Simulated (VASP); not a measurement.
All values below come from LDA (Ceperley-Alder, Perdew-Zunger), VASP's LDA PAW potentials (set 64) (plane waves; VASP).

A VASP calculation is set up with these files.

**INCAR**
```
SYSTEM = Mg2Sn
PREC = Accurate; ENCUT = 300; LREAL = .FALSE.
LASPH = .TRUE.
EDIFF = 1E-6; NELM = 100; ALGO = Normal
LMAXMIX = 4
ISMEAR = -1; SIGMA = 0.01
ISIF = 2
LWAVE = .FALSE.; LCHARG = .FALSE.
```

KPOINTS:
```
Automatic mesh
0
G
3 3 3
0 0 0
```

File POSCAR:
```
Mg2Sn
1
    0.0000000000     3.3658040000     3.3658040000
    3.3658040000     0.0000000000     3.3658040000
    3.3658040000     3.3658040000     0.0000000000
Mg Sn
2 1
Direct
  0.2500000000   0.2500000000   0.2500000000
  0.7500000000   0.7500000000   0.7500000000
  0.0000000000   0.0000000000   0.0000000000
```

POTCAR, in this order: Mg Sn_d (LDA.64 set). Program: vasp_std.

What VASP printed:

**OSZICAR**
```
       N       E                     dE             d eps       ncg     rms          rms(c)
DAV:   1     0.716467235202E+02    0.71647E+02   -0.66664E+03   104   0.960E+02
DAV:   2    -0.401574862276E+01   -0.75662E+02   -0.74427E+02   114   0.236E+02
DAV:   3    -0.874432025773E+01   -0.47286E+01   -0.46176E+01   124   0.677E+01
DAV:   4    -0.883565109051E+01   -0.91331E-01   -0.91318E-01   129   0.109E+01
DAV:   5    -0.883921565773E+01   -0.35646E-02   -0.35645E-02   140   0.176E+00    0.366E+00
DAV:   6    -0.843748167984E+01    0.40173E+00   -0.46190E-01   124   0.314E+00    0.204E+00
DAV:   7    -0.832435502701E+01    0.11313E+00   -0.36285E-01   109   0.345E+00    0.517E-01
DAV:   8    -0.832339615290E+01    0.95887E-03   -0.27386E-02   129   0.205E+00    0.212E-01
DAV:   9    -0.832342786451E+01   -0.31712E-04   -0.79868E-03   114   0.769E-01    0.137E-01
DAV:  10    -0.832271227661E+01    0.71559E-03   -0.13932E-03   119   0.186E-01    0.245E-02
DAV:  11    -0.832271764475E+01   -0.53681E-05   -0.68527E-05   122   0.569E-02    0.144E-02
DAV:  12    -0.832271406462E+01    0.35801E-05   -0.40848E-06   119   0.132E-02    0.608E-03
DAV:  13    -0.832271359567E+01    0.46895E-06   -0.16418E-06    98   0.823E-03
   1 F= -.83227136E+01 E0= -.83222764E+01  d E =-.874418E-03
```

OUTCAR:
```
------------------------ aborting loop because EDIFF is reached ----------------------------------------
  FORCE on cell =-STRESS in cart. coord.  units (eV):
  Direction    XX          YY          ZZ          XY          YZ          ZX
  --------------------------------------------------------------------------------------
  Total       -0.9481872     -0.9481872     -0.9481872     -0.0000000      0.0000000      0.0000000
  in kB      -19.9208654    -19.9208654    -19.9208654     -0.0000000      0.0000000      0.0000000
  external PRESSURE =     -19.9208654 kB  Pullay stress =       0.0000000 kB
  volume of cell :       76.26
      direct lattice vectors                 reciprocal lattice vectors
     0.000000000  3.365804000  3.365804000    -0.148552916  0.148552916  0.148552916
     3.365804000  0.000000000  3.365804000     0.148552916 -0.148552916  0.148552916
     3.365804000  3.365804000  0.000000000     0.148552916  0.148552916 -0.148552916
  FREE ENERGIE OF THE ION-ELECTRON SYSTEM (eV)
  ---------------------------------------------------
  free  energy   TOTEN  =        -8.3227135957 eV

  energy  without entropy=       -8.3218391779  energy(sigma->0) =       -8.32227639
```
(Selected blocks of OUTCAR.)

### OUTCAR
```
 val. band max:        4.2710205431   @ k =   0.0000   0.0000   0.0000

 cond. band min:       4.3396425507   @ k =   0.3333   0.3333   0.0000


 Fermi energy:         4.3017514029

 k-point     1 :       0.0000    0.0000    0.0000
  band No.  band energies     occupation
      1     -16.4806      2.00000
      2     -16.4806      2.00000
      3     -16.4806      2.00000
      4     -16.4387      2.00000
      5     -16.4387      2.00000
      6      -4.9340      2.00000
      7       4.2710      1.91154
      8       4.2710      1.91154
      9       4.2710      1.91154
     10       5.6190      0.00000
     11       6.3595      0.00000
     12       6.3595      0.00000
     13       6.3595      0.00000

 k-point     2 :       0.3333    0.0000    0.0000
  band No.  band energies     occupation
      1     -16.4800      2.00000
      2     -16.4778      2.00000
      3     -16.4778      2.00000
      4     -16.4384      2.00000
      5     -16.4384      2.00000
      6      -4.1045      2.00000
      7       0.3177      2.00000
      8       3.5641      2.00000
      9       3.5641      2.00000
     10       5.0180      0.00000
     11       6.6671      0.00000
     12       6.6671      0.00000
     13       8.3931      0.00000

 k-point     3 :       0.3333    0.3333    0.0000
  band No.  band energies     occupation
      1     -16.4834      2.00000
      2     -16.4751      2.00000
      3     -16.4751      2.00000
      4     -16.4406      2.00000
      5     -16.4365      2.00000
      6      -3.8059      2.00000
      7       0.6603      2.00000
      8       2.4466      2.00000
      9       2.4466      2.00000
     10       4.3396      0.04423
     11       4.9540      0.00000
     12       9.7272      0.00000
     13       9.7272      0.00000

 k-point     4 :      -0.3333    0.3333    0.0000
  band No.  band energies     occupation
      1     -16.4800      2.00000
      2     -16.4764      2.00000
      3     -16.4749      2.00000
...
```

At this cut-off the stress carries a Pulay error, which pulls relaxed volumes low.  Unless said otherwise, spin-orbit coupling is left out, though it shifts the bands of the heavy elements here.

The structure is a typed Mg2Sn crystal. The cell was not relaxed at this level. The k-mesh is coarse (spacing up to 0.54 per Å, 2π included), so the numbers may not be converged in it. The run is one of a series of settings (KPOINTS 3×3×3 Γ-centred mesh against the base run), some of them coarse on purpose.
